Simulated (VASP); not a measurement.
# ZnCu3SeBr3 (Pmm2) in VASP: relaxation of cell and atoms with PBE

Aim: the relaxation of cell and atoms of ZnCu3SeBr3 with PBE.

All numbers are computed with VASP 6.6.1; they aren't measurements. Logs are shortened: lines on timing, memory, paths and dates and some standing lists are left out, and cuts for length are marked.

**1. The cell of the first run**

It takes space group Pmm2 (No. 25, orthorhombic). The conventional cell has a = 4.055 Å, b = 4.125 Å, c = 11.374 Å, α = 90.00°, β = 90.00°, γ = 90.00°. Br (site symmetry mm2) has 4 Cu at 2.44 to 2.59 Å within 3.2 Å. Within 3.2 Å of Br (site symmetry mm2) lie 4 Cu at 2.45 to 2.53 Å. Br (site symmetry mm2) has 2 Cu at 2.51 Å and 2 Zn at 2.67 Å within 3.3 Å. Cu (site symmetry mm2) has 2 Se at 2.37 Å and 2 Br at 2.59 Å within 3.1 Å. Within 3.2 Å of Cu (site symmetry mm2) lie 4 Br at 2.44 to 2.53 Å. Within 3.2 Å of Cu (site symmetry mm2) lie 4 Br at 2.45 to 2.51 Å. Se (site symmetry mm2) has 2 Cu at 2.37 Å and 2 Zn at 2.39 Å within 3.1 Å. Zn (site symmetry mm2) has 2 Se at 2.39 Å and 2 Br at 2.67 Å within 3.2 Å.

**2. Relaxation of cell and atoms, PBE**

Contents of INCAR:

```
SYSTEM = ZnCu3SeBr3
  ALGO = Normal
  EDIFF = 1E-6
  EDIFFG = -0.001
  ENCUT = 600
  GGA = PE
  IBRION = 2
  ISIF = 3
  ISMEAR = 0
  KPAR = 4
  LASPH = .TRUE.
  LCHARG = .FALSE.
  LREAL = .FALSE.
  LWAVE = .FALSE.
  NELM = 80
  NSW = 80
  PREC = Accurate
  SIGMA = 0.01
```

Contents of KPOINTS:

```
k-points
0
G
  8 8 4
  0 0 0
```

Contents of POSCAR:

```
ZnCu3SeBr3
1.0
    2.8676665057      2.8676665057      0.0000000000
   -2.9165265508      2.9165265508      0.0000000000
    0.0000000000      0.0000000000     11.3737832981
Br Cu Se Zn
3 3 1 1
Direct
    1.0000000000      0.5000000000      0.3776695842
    0.5000000000      1.0000000000      0.6254432013
    1.0000000000      0.5000000000      0.8725756408
    0.5000000000      0.5000000000      0.2354345983
    0.0000000000      0.0000000000      0.4924848339
    0.5000000000      0.5000000000      0.7418888701
    0.5000000000      1.0000000000      0.1328339283
    0.0000000000      0.0000000000      0.0216693430
```

Potentials or basis: VASP PAW PBE potentials, release 64 (Br, Cu, Se, Zn).

The run is started by

```sh
$ cat potpaw_PBE.64/Br/POTCAR potpaw_PBE.64/Cu/POTCAR potpaw_PBE.64/Se/POTCAR potpaw_PBE.64/Zn/POTCAR > POTCAR
$ mpirun -np 4 vasp_std > vasp.out
```

OUTCAR:

```text
SYSTEM = ZnCu3SeBr3
   EDIFF = 1E-6
   EDIFFG = -0.001
   ENCUT = 600
   GGA = PE
   IBRION = 2
   ISIF = 3
   ISMEAR = 0
   LASPH = .TRUE.
   LREAL = .FALSE.
   NELM = 80
   NSW = 80
   PREC = Accurate

 ion  position               nearest neighbor table
   1  0.000  0.500  0.378-   5 2.44   5 2.44   4 2.59   4 2.59
   2  0.500  0.000  0.625-   6 2.45   6 2.45   5 2.53   5 2.53
   3  0.000  0.500  0.873-   6 2.51   6 2.51   8 2.67   8 2.67
   4  0.500  0.500  0.235-   7 2.37   7 2.37   1 2.59   1 2.59
   5  0.000  0.000  0.492-   1 2.44   1 2.44   2 2.53   2 2.53
   6  0.500  0.500  0.742-   2 2.45   2 2.45   3 2.51   3 2.51
   7  0.500  0.000  0.133-   4 2.37   4 2.37   8 2.39   8 2.39
   8  0.000  0.000  0.022-   7 2.39   7 2.39   3 2.67   3 2.67

  LATTYP: Found a simple orthorhombic cell.
 ALAT       =     4.0554928647
 B/A-ratio  =     1.0170382592
 C/A-ratio  =     2.8045378644

  Lattice vectors:

 A1 = (   2.8676665057,   2.8676665057,   0.0000000000)
 A2 = (  -2.9165265508,   2.9165265508,   0.0000000000)
 A3 = (   0.0000000000,   0.0000000000,  11.3737832981)

Analysis of symmetry for initial positions (statically):
=====================================================================
 Subroutine PRICEL returns:
 Original cell was already a primitive cell.

 Routine SETGRP: Setting up the symmetry group for a
 simple orthorhombic supercell.

 Subroutine GETGRP returns: Found  4 space group operations
 (whereof  4 operations were pure point group operations)
 out of a pool of  8 trial point group operations.

The static configuration has the point symmetry C_2v.

Analysis of symmetry for dynamics (positions and initial velocities):
=====================================================================
 Subroutine PRICEL returns:
 Original cell was already a primitive cell.

 Routine SETGRP: Setting up the symmetry group for a
 simple orthorhombic supercell.

 Subroutine GETGRP returns: Found  4 space group operations
 (whereof  4 operations were pure point group operations)
 out of a pool of  8 trial point group operations.

The dynamic configuration has the point symmetry C_2v.

 Subroutine INISYM returns: Found  4 space group operations
 (whereof  4 operations are pure point group operations),
 and found     1 'primitive' translations

[... 118 lines left out ...]
   NUPDOWN=      -1.0000    fix difference up-down
   EMIN   =  10.00;   EMAX   =-10.00  energy-range for DOS
   EFERMI =   0.00;   METHOD = LEGACY
   ISMEAR =     0;   SIGMA  =   0.01  broadening in eV -4-tet -1-fermi 0-gaus
   EFERMI_NEDOS =   21; number of points for ismear=-14 and -15
   IALGO  =     38    algorithm
   IMIX   =      4    mixing-type and parameters
     AMIX     =   0.40;   BMIX     =  1.00
     AMIX_MAG =   1.60;   BMIX_MAG =  1.00
  volume/ion in A,a.u.               =      23.78       160.49
  Fermi-wavevector in a.u.,A,eV,Ry     =   1.184157  2.237732 19.078456  1.402227
  Thomas-Fermi vector in A             =   2.320377
   LORBIT       =      0    0 simple, 1 ext, 2 COOP (PROOUT), +10 PAW based schemes
   GGA     = PE    functional components
   LHFCALC =     F    Hartree Fock is set to
   AEXX    =    0.0000 exact exchange contribution
   IVDW    =     0    specifies the selected vdW correction
   LEPSILON=     F    determine dielectric tensor
   LRPA    =     F    only Hartree local field effects (RPA)
 conjugate gradient relaxation of ions
 non-spin polarized calculation
 Gauss-broadening in eV      SIGMA  =   0.01
  energy-cutoff  :      600.00
  volume of cell :      190.25
 maximum number of plane-waves:      6384
   NGX = 17   NGY = 17   NGZ = 45

--------------------------------------- Ionic step        1  -------------------------------------------

 number of electron      72.0000004 magnetization

 Free energy of the ion-electron system (eV)
  ---------------------------------------------------
  ext. energy  EPLUGINS =         0.00000000
  ---------------------------------------------------
  free energy    TOTEN  =       -23.56483944 eV

  energy without entropy =      -23.56483944  energy(sigma->0) =      -23.56483944

------------------------ aborting loop because EDIFF is reached ----------------------------------------

  FORCE on cell =-STRESS in cart. coord.  units (eV):
  Direction    XX          YY          ZZ          XY          YZ          ZX
  --------------------------------------------------------------------------------------
  -------------------------------------------------------------------------------------
  Total        0.1557520      0.1557520      0.1372994     -0.0140549      0.0000000      0.0000000
  in kB        1.3116403      1.3116403      1.1562447     -0.1183610      0.0000000      0.0000000
  external PRESSURE =       1.2598418 kB  Pullay stress =       0.0000000 kB
[... 107 lines left out ...]
  FREE ENERGIE OF THE ION-ELECTRON SYSTEM (eV)
  ---------------------------------------------------
  free  energy   TOTEN  =       -23.5650212464 eV

  energy  without entropy=      -23.5650212464  energy(sigma->0) =      -23.56502125

[... ionic steps 4 to 64 ...]

--------------------------------------- Ionic step       65  -------------------------------------------

 number of electron      72.0000006 magnetization

------------------------ aborting loop because EDIFF is reached ----------------------------------------
[... 79 lines left out ...]
--------------------------------------- Ionic step       67  -------------------------------------------

 number of electron      72.0000006 magnetization

 Free energy of the ion-electron system (eV)
  ---------------------------------------------------
  ext. energy  EPLUGINS =         0.00000000
  ---------------------------------------------------
  free energy    TOTEN  =       -23.56504167 eV

  energy without entropy =      -23.56504167  energy(sigma->0) =      -23.56504167

 E-fermi :   2.9098     XC(G=0):  -9.0108

 val. band max:        2.8493134711   @ k =   0.0000   0.0000   0.0000
 cond. band min:       3.0068341173   @ k =   0.0000   0.0000   0.0000
 fundamental gap:      0.1575206461
 Fermi energy:         2.9097815168

 k-point     1 :       0.0000    0.0000    0.0000
  band No.  band energies     occupation
      1     -13.7337      2.00000
      2     -13.4117      2.00000
      3     -13.0390      2.00000
      4     -10.7443      2.00000
      5      -4.8240      2.00000
      6      -4.7359      2.00000
[... 1093 lines left out ...]
     42       7.2825      0.00000
     43       7.5724      0.00000

 [... further k-points ...]
[... 5 lines left out ...]
  --------------------------------------------------------------------------------------
  -------------------------------------------------------------------------------------
  Total       -0.0067881     -0.0067881     -0.0068601      0.0016744      0.0000000      0.0000000
  in kB       -0.0570196     -0.0570196     -0.0576247      0.0140646      0.0000000      0.0000000
  external PRESSURE =      -0.0572213 kB  Pullay stress =       0.0000000 kB
[... 23 lines left out ...]
  FREE ENERGIE OF THE ION-ELECTRON SYSTEM (eV)
  ---------------------------------------------------
  free  energy   TOTEN  =       -23.5650416701 eV

  energy  without entropy=      -23.5650416701  energy(sigma->0) =      -23.56504167

 reached required accuracy - stopping structural energy minimisation
```

Wall time 61 min (4 MPI ranks of Intel Xeon Platinum 8375C at 2.90GHz (Ice Lake), shared host); peak memory 0.88 GiB.

Results:

* Free energy: -23.5650 eV
* Relaxed volume: 23.84 Å³/atom
* Relaxed cell: a = 4.059 Å, b = 4.128 Å, c = 11.382 Å, α = 90.00°, β = 90.00°, γ = 90.00°
* Space group after relaxing (to 0.05 Å): Pmm2 (No. 25)
* Energy gained by relaxing: 0.0 meV/atom
* Ionic steps: 67
* Pressure after relaxing: 0.0 GPa
* Band gap on the k mesh: 0.16 eV, direct

The path:
| step | energy change (eV) | largest force (eV/Å) | pressure (GPa) | volume (Å³) |
| --- | --- | --- | --- | --- |
| 1 | 0.0000 | 0.0145 | 0.13 | 190.25 |
| 3 | -0.0002 | 0.0037 | -0.07 | 190.87 |
| 5 | -0.0002 | 0.0039 | -0.03 | 190.83 |
| 7 | -0.0002 | 0.0055 | 0.08 | 190.63 |
| 9 | -0.0002 | 0.0049 | 0.00 | 190.70 |
| 11 | -0.0002 | 0.0033 | -0.02 | 190.84 |
| 13 | -0.0002 | 0.0052 | 0.02 | 190.74 |
| 15 | -0.0002 | 0.0034 | 0.01 | 190.79 |
| 17 | -0.0002 | 0.0046 | 0.03 | 190.79 |
| 19 | -0.0002 | 0.0041 | 0.02 | 190.72 |
| 21 | -0.0002 | 0.0050 | -0.03 | 190.76 |
| 23 | -0.0002 | 0.0046 | -0.01 | 190.76 |
| 25 | -0.0002 | 0.0025 | -0.02 | 190.71 |
| 27 | -0.0002 | 0.0023 | 0.05 | 190.68 |
| 29 | -0.0002 | 0.0028 | 0.00 | 190.70 |
| 31 | -0.0002 | 0.0015 | 0.03 | 190.73 |
| 33 | -0.0002 | 0.0021 | -0.01 | 190.76 |
| 35 | -0.0002 | 0.0024 | -0.01 | 190.74 |
| 37 | -0.0002 | 0.0018 | -0.02 | 190.74 |
| 39 | -0.0002 | 0.0020 | 0.00 | 190.74 |
| 41 | -0.0002 | 0.0031 | 0.00 | 190.74 |
| 43 | -0.0002 | 0.0011 | 0.00 | 190.74 |
| 45 | -0.0002 | 0.0020 | 0.04 | 190.73 |
| 47 | -0.0002 | 0.0019 | 0.01 | 190.74 |
| 49 | -0.0002 | 0.0019 | 0.00 | 190.74 |
| 51 | -0.0002 | 0.0020 | 0.00 | 190.74 |
| 53 | -0.0002 | 0.0039 | 0.00 | 190.74 |
| 55 | -0.0002 | 0.0011 | 0.00 | 190.74 |
| 57 | -0.0002 | 0.0012 | 0.00 | 190.74 |
| 59 | -0.0002 | 0.0017 | 0.00 | 190.74 |
| 61 | -0.0002 | 0.0008 | -0.01 | 190.74 |
| 63 | -0.0002 | 0.0013 | 0.00 | 190.74 |
| 65 | -0.0002 | 0.0015 | 0.00 | 190.74 |
| 67 | -0.0002 | 0.0007 | -0.01 | 190.74 |

Final structure:
```yaml
crystal:
  lattice:
    - [2.87017, 2.87017, 0.00000]
    - [-2.91920, 2.91920, 0.00000]
    - [0.00000, 0.00000, 11.38236]
  atoms:
    - { symbol: Br, position: [0.00000, 0.50000, 0.37767] }
    - { symbol: Br, position: [0.50000, 0.00000, 0.62543] }
    - { symbol: Br, position: [0.00000, 0.50000, 0.87250] }
    - { symbol: Cu, position: [0.50000, 0.50000, 0.23561] }
    - { symbol: Cu, position: [0.00000, 0.00000, 0.49250] }
    - { symbol: Cu, position: [0.50000, 0.50000, 0.74188] }
    - { symbol: Se, position: [0.50000, 0.00000, 0.13281] }
    - { symbol: Zn, position: [0.00000, 0.00000, 0.02160] }
```

Levels at points of the mesh, in eV from the valence-band top:
```csv
k point,band 33,band 34,band 35,band 36,band 37,band 38,band 39,band 40
"(0.00, 0.00, 0.00)",-0.65,-0.33,-0.23,0.00,0.16,2.24,2.54,3.03
"(0.50, 0.00, 0.00)",-0.68,-0.59,-0.47,-0.14,1.23,2.31,3.17,3.73
"(0.00, 0.50, 0.00)",-0.89,-0.88,-0.69,-0.68,1.64,2.18,3.20,3.75
"(0.50, 0.50, 0.00)",-1.33,-1.27,-1.08,-1.06,2.16,2.52,3.04,3.59
"(0.00, 0.00, 0.50)",-0.62,-0.56,-0.41,-0.06,0.99,1.54,2.55,3.08
"(0.50, 0.00, 0.50)",-0.78,-0.59,-0.58,-0.14,1.47,2.63,2.84,3.29
"(0.00, 0.50, 0.50)",-0.98,-0.94,-0.69,-0.68,1.85,2.55,2.92,3.22
"(0.50, 0.50, 0.50)",-1.36,-1.27,-1.10,-1.02,2.46,2.61,3.52,3.61
```

A k mesh can miss the band edges.
